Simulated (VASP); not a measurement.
Level of theory: AM05 GGA, VASP's PBE PAW potentials (set 64) (plane waves; VASP 6.6.1).

VASP input:

File POSCAR:
```
TlBr
1
    3.9699990247    -0.0000000000     0.0000000000
    0.0000000000     3.9699990247    -0.0000000000
   -0.0000000000    -0.0000000000     3.9699990247
Tl Br
1 1
Direct
  0.0000000000   0.0000000000   0.0000000000
  0.5000000000   0.5000000000   0.5000000000
```

**INCAR**
```
SYSTEM  =  TlBr
PREC  =  Accurate; ENCUT  =  520; LREAL  =  .False.
LASPH  =  .True.
EDIFF  =  1E-7; NELM  =  100; ALGO  =  Normal
LMAXMIX  =  4
ISMEAR  =  -5
GGA  =  AM
ISIF  =  2
LWAVE  =  .False.; LCHARG  =  .True.; LORBIT  =  11
NEDOS  =  601
```

KPOINTS:
```
K-points
0
G
  8 8 8
```

POTCAR, in this order: Tl_d Br (PBE.64 set). Program: vasp_std.

What VASP printed:

**OSZICAR**
```
       N       E                     dE             d eps       ncg     rms          rms(c)
DAV:   1     0.999566856281E+02    0.99957E+02   -0.98898E+03   996   0.124E+03
DAV:   2    -0.185489868872E+01   -0.10181E+03   -0.99716E+02  1226   0.252E+02
DAV:   3    -0.574512515483E+01   -0.38902E+01   -0.38842E+01  1082   0.440E+01
DAV:   4    -0.576698139239E+01   -0.21856E-01   -0.21855E-01  1196   0.396E+00
DAV:   5    -0.576719131795E+01   -0.20993E-03   -0.20993E-03  1106   0.371E-01    0.300E+00
DAV:   6    -0.554192735346E+01    0.22526E+00   -0.40014E-01  1098   0.351E+00    0.166E+00
DAV:   7    -0.551981513495E+01    0.22112E-01   -0.12976E-01  1028   0.177E+00    0.843E-01
DAV:   8    -0.552044969402E+01   -0.63456E-03   -0.15824E-02  1052   0.959E-01    0.145E-01
DAV:   9    -0.552024989081E+01    0.19980E-03   -0.13491E-03  1156   0.228E-01    0.694E-02
DAV:  10    -0.552036387437E+01   -0.11398E-03   -0.28915E-04  1034   0.103E-01    0.195E-02
DAV:  11    -0.552035814516E+01    0.57292E-05   -0.46825E-05  1058   0.492E-02    0.607E-03
DAV:  12    -0.552035910488E+01   -0.95972E-06   -0.40589E-06  1064   0.143E-02    0.218E-03
DAV:  13    -0.552035919306E+01   -0.88179E-07   -0.22115E-07  1076   0.327E-03
   1 F= -.55203592E+01 E0= -.55203592E+01  d E =0.000000E+00
```

**OUTCAR**
```
------------------------ aborting loop because EDIFF is reached ----------------------------------------
  FORCE on cell =-STRESS in cart. coord.  units (eV):
  Direction    XX          YY          ZZ          XY          YZ          ZX
  --------------------------------------------------------------------------------------
  Total       -0.0166270     -0.0166270     -0.0166270      0.0000000     -0.0000000      0.0000000
  in kB       -0.4257497     -0.4257497     -0.4257497      0.0000000     -0.0000000      0.0000000
  external PRESSURE =      -0.4257497 kB  Pullay stress =       0.0000000 kB
  volume of cell :       62.57
      direct lattice vectors                 reciprocal lattice vectors
     3.969999025  0.000000000  0.000000000     0.251889231  0.000000000  0.000000000
     0.000000000  3.969999025  0.000000000     0.000000000  0.251889231  0.000000000
     0.000000000  0.000000000  3.969999025     0.000000000  0.000000000  0.251889231
  FREE ENERGIE OF THE ION-ELECTRON SYSTEM (eV)
  ---------------------------------------------------
  free  energy   TOTEN  =        -5.5203591931 eV

  energy  without entropy=       -5.5203591931  energy(sigma->0) =       -5.52035919

 total charge

# of ion       s       p       d       tot
------------------------------------------
    1        1.303   0.134   9.669  11.106
    2        1.604   3.213   0.007   4.824
--------------------------------------------------
tot          2.907   3.347   9.676  15.930
```
(Selected blocks of OUTCAR.)

The compound is TlBr in the CsCl type structure. It was relaxed first.
